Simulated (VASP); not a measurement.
OSZICAR of a VASP run on GaP (zinc blende):

OSZICAR:
```
       N       E                     dE             d eps       ncg     rms          rms(c)
DAV:   1     0.728861936351E+02    0.72886E+02   -0.82659E+03   762   0.170E+03
DAV:   2    -0.356826233137E+01   -0.76454E+02   -0.73818E+02   824   0.307E+02
DAV:   3    -0.927288075208E+01   -0.57046E+01   -0.56790E+01   929   0.728E+01
DAV:   4    -0.937547886754E+01   -0.10260E+00   -0.10255E+00   959   0.104E+01
DAV:   5    -0.937758398888E+01   -0.21051E-02   -0.21050E-02   967   0.119E+00    0.403E+00
DAV:   6    -0.914349382995E+01    0.23409E+00   -0.46858E-01  1141   0.121E+01    0.264E+00
DAV:   7    -0.912075670048E+01    0.22737E-01   -0.10394E-01   952   0.229E+00    0.109E+00
DAV:   8    -0.912098353473E+01   -0.22683E-03   -0.13681E-02   879   0.171E+00    0.140E-01
DAV:   9    -0.912137046224E+01   -0.38693E-03   -0.15822E-03   973   0.686E-01    0.944E-02
DAV:  10    -0.912144028031E+01   -0.69818E-04   -0.13011E-04  1046   0.117E-01    0.488E-02
DAV:  11    -0.912151864091E+01   -0.78361E-04   -0.12187E-04   809   0.115E-01    0.733E-03
DAV:  12    -0.912151774032E+01    0.90059E-06   -0.49306E-06  1009   0.351E-02    0.234E-03
DAV:  13    -0.912151813795E+01   -0.39763E-06   -0.14592E-06   879   0.118E-02    0.173E-03
DAV:  14    -0.912151810665E+01    0.31299E-07   -0.94088E-08   929   0.346E-03    0.153E-03
DAV:  15    -0.912151810267E+01    0.39881E-08   -0.83648E-09   620   0.861E-04
   1 F= -.91215181E+01 E0= -.91215181E+01  d E =-.912152E+01
```

Task: Which electronic solver shows in the log?

Result: It is blocked Davidson (ALGO = Normal, or the opening steps of other solvers). The INCAR had ALGO = Normal.

Task: Can the final energy be trusted as converged?

Result: The calculation finished and met its thresholds. It stopped with EDIFF = 1E-8, NELM = 100, NSW = 30 and EDIFFG = -0.001 after 1 ionic step (PBE GGA, plane waves, VASP's PBE PAW potentials (set 64)).

The compound is GaP in the zinc blende structure. This cell is one point of a volume scan, at 1.02 of the reference volume. The start is the result of an earlier pass.
